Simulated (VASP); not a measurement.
Computed with PBE GGA, VASP's PBE PAW potentials (set 64) (plane waves; VASP).

A VASP calculation is set up with these files.

### POSCAR
```
Ta(110) slab
1
    2.8748835831     0.0000000000     0.0000000000
   -0.9582945277     2.7104663614     0.0000000000
    0.0000000000     0.0000000000    29.1732192687
Ta
6
Direct
  0.7500000000   0.2500000000   0.3023213291
  0.2500000000   0.7500000000   0.3789106641
  0.7500000000   0.2500000000   0.4597867347
  0.2500000000   0.7500000000   0.5402132653
  0.7500000000   0.2500000000   0.6210893359
  0.2500000000   0.7500000000   0.6976786709
```

**INCAR**
```
SYSTEM = Ta(110) slab
PREC = Normal; ENCUT = 400; LREAL = F
LASPH = T
EDIFF = 1E-6; NELM = 100; NELMIN = 4
ALGO = Normal; LMAXMIX = 6
ISMEAR = 1; SIGMA = 0.1
GGA = PE
LWAVE = F; LCHARG = F; LORBIT = 11
LVHAR = T
DIPOL = 0.5 0.5 0.5
LDIPOL = T; IDIPOL = 3
```

**KPOINTS**
```
Automatic mesh
0
Gamma
10 10 1
0 0 0
```

POTCAR, in this order: Ta_pv (PBE.64 set). Program: vasp_std. Read from the step before: WAVECAR.

Output of the run:

File OUTCAR:
```
 ion  position               nearest neighbor table
   1  0.750  0.250  0.302-   2 2.78   2 2.78   2 3.24   2 3.24
   2  0.250  0.750  0.379-   1 2.78   1 2.78   3 2.88   3 2.88   1 3.24   1 3.24   3 3.33   3 3.33
  LATTYP: Found a base centered orthorhombic cell.
 ALAT       =     3.3196297239
 B/A-ratio  =     1.4142135405
 C/A-ratio  =     8.7880943646
 Subroutine PRICEL returns:
 Original cell was already a primitive cell.
 Subroutine GETGRP returns: Found  8 space group operations
The static configuration has the point symmetry C_2h.
 The point group associated with its full space group is D_2h.
The dynamic configuration has the point symmetry C_2h.
 Subroutine INISYM returns: Found  8 space group operations
 Subroutine IBZKPT returns following result:
 Found     31 irreducible k-points:

 Following reciprocal coordinates:
            Coordinates               Weight
  0.000000  0.000000  0.000000      1.000000
  0.100000  0.000000  0.000000      4.000000
  0.200000  0.000000  0.000000      4.000000
  0.300000  0.000000  0.000000      4.000000
  0.400000 -0.000000  0.000000      4.000000
  0.500000 -0.000000  0.000000      2.000000
  0.100000  0.100000  0.000000      2.000000
  0.200000  0.100000  0.000000      4.000000
  0.300000  0.100000  0.000000      4.000000
  0.400000  0.100000  0.000000      4.000000
  0.500000  0.100000  0.000000      4.000000
 -0.400000  0.100000  0.000000      4.000000
 -0.300000  0.100000  0.000000      4.000000
 -0.200000  0.100000  0.000000      4.000000
 -0.100000  0.100000  0.000000      2.000000
  0.200000  0.200000  0.000000      2.000000
  0.300000  0.200000  0.000000      4.000000
  0.400000  0.200000  0.000000      4.000000
  0.500000  0.200000  0.000000      4.000000
 -0.400000  0.200000  0.000000      4.000000
 -0.300000  0.200000  0.000000      4.000000
 -0.200000  0.200000  0.000000      2.000000
  0.300000  0.300000  0.000000      2.000000
  0.400000  0.300000  0.000000      4.000000
  0.500000  0.300000  0.000000      4.000000
 -0.400000  0.300000  0.000000      4.000000
 -0.300000  0.300000  0.000000      2.000000
  0.400000  0.400000  0.000000      2.000000
  0.500000  0.400000  0.000000      4.000000
 -0.400000  0.400000  0.000000      2.000000
  0.500000  0.500000  0.000000      1.000000
   k-points           NKPTS =     31   k-points in BZ     NKDIM =     31   number of bands    NBANDS=     39
   number of dos      NEDOS =    301   number of ions     NIONS =      6
   total plane-waves  NPLWV =  28224
   dimension x,y,z NGX =    14 NGY =   14 NGZ =  144
   dimension x,y,z NGXF=    28 NGYF=   28 NGZF=  288
   ions per type =               6
   PREC   = normal    normal or accurate (medium, high low for compatibility)
   ISTART =      1    job   : 0-new  1-cont  2-samecut
   ICHARG =      0    charge: 1-file 2-atom 10-const
   ISPIN  =      1    spin polarized calculation?
   LNONCOLLINEAR =      F non collinear calculations
   LSORBIT =      F    spin-orbit coupling
   INIWAV =      1    electr: 0-lowe 1-rand  2-diag
   ENCUT  =  400.0 eV  29.40 Ry    5.42 a.u.   4.69  4.69 47.57*2*pi/ulx,y,z
   NELM   =    100;   NELMIN=  4; NELMDL=  0     # of ELM steps
   EDIFF  = 0.1E-05   stopping-criterion for ELM
   LREAL  =      F    real-space projection
   NLSPLINE    = F    spline interpolate recip. space projectors
   LMAXMIX     =    6 max onsite mixed and CHGCAR
   VOSKOWN=      0    Vosko Wilk Nusair interpolation
   EDIFFG = 0.1E-04   stopping-criterion for IOM
   NSW    =      0    number of steps for IOM
   NBLOCK =      1;   KBLOCK =      1    inner block; outer block
   IBRION =     -1    ionic relax: 0-MD 1-quasi-New 2-CG
   NFREE  =      0    steps in history (QN), initial steepest desc. (CG)
...
```

**OSZICAR**
```
       N       E                     dE             d eps       ncg     rms          rms(c)
DAV:   1    -0.685838448464E+02   -0.68584E+02   -0.53070E-03  3285   0.465E-01    0.155E-01
DAV:   2    -0.686190789484E+02   -0.35234E-01   -0.19039E-01  3306   0.271E+00    0.765E-01
DAV:   3    -0.685820072538E+02    0.37072E-01   -0.12685E-01  3439   0.259E+00    0.315E-02
DAV:   4    -0.685822487545E+02   -0.24150E-03   -0.24524E-03  3046   0.169E-01    0.598E-03
DAV:   5    -0.685822587377E+02   -0.99832E-05   -0.84792E-05  2997   0.311E-02    0.663E-03
DAV:   6    -0.685822589948E+02   -0.25711E-06   -0.27519E-06  2387   0.829E-03
   1 F= -.68582259E+02 E0= -.68582138E+02  d E =-.361981E-03
```

### OUTCAR
```
------------------------ aborting loop because EDIFF is reached ----------------------------------------
  FORCE on cell =-STRESS in cart. coord.  units (eV):
  Direction    XX          YY          ZZ          XY          YZ          ZX
  --------------------------------------------------------------------------------------
  Total       -2.4155892     -2.1480320      0.1781326      0.3783833      0.0000000      0.0000000
  in kB      -17.0249176    -15.1391916      1.2554673      2.6668215      0.0000000      0.0000000
  external PRESSURE =     -10.3028806 kB  Pullay stress =       0.0000000 kB
  volume of cell :      227.33
      direct lattice vectors                 reciprocal lattice vectors
     2.874883583  0.000000000  0.000000000     0.347840172  0.122980066  0.000000000
    -0.958294528  2.710466361  0.000000000     0.000000000  0.368940199  0.000000000
     0.000000000  0.000000000 29.173219269     0.000000000  0.000000000  0.034278013
 POSITION                                       TOTAL-FORCE (eV/Angst)
 -----------------------------------------------------------------------------------
      1.91659      0.67762      8.81969        -0.000000      0.000000     -0.017148
      0.00000      2.03285     11.05404         0.000000      0.000000     -0.001566
      1.91659      0.67762     13.41346         0.000000     -0.000000     -0.009305
      0.00000      2.03285     15.75976         0.000000      0.000000      0.009305
      1.91659      0.67762     18.11918         0.000000      0.000000      0.001566
      0.00000      2.03285     20.35353        -0.000000     -0.000000      0.017148
 -----------------------------------------------------------------------------------
    total drift:                                0.000000     -0.000000     -0.000000
  FREE ENERGIE OF THE ION-ELECTRON SYSTEM (eV)
  ---------------------------------------------------
  free  energy   TOTEN  =       -68.5822589948 eV

  energy  without entropy=      -68.5818970137  energy(sigma->0) =      -68.58213833

 total charge

# of ion       s       p       d       tot
------------------------------------------
    1        0.381   6.095   2.384   8.860
    2        0.373   6.178   2.383   8.934
    3        0.368   6.172   2.356   8.895
    4        0.368   6.172   2.356   8.895
    5        0.373   6.178   2.383   8.934
    6        0.381   6.095   2.384   8.860
--------------------------------------------------
tot          2.243  36.891  14.246  53.381
```
(Selected blocks of OUTCAR.)

The cell is a thin slab with vacuum, built from Ta (bcc): (110) face.
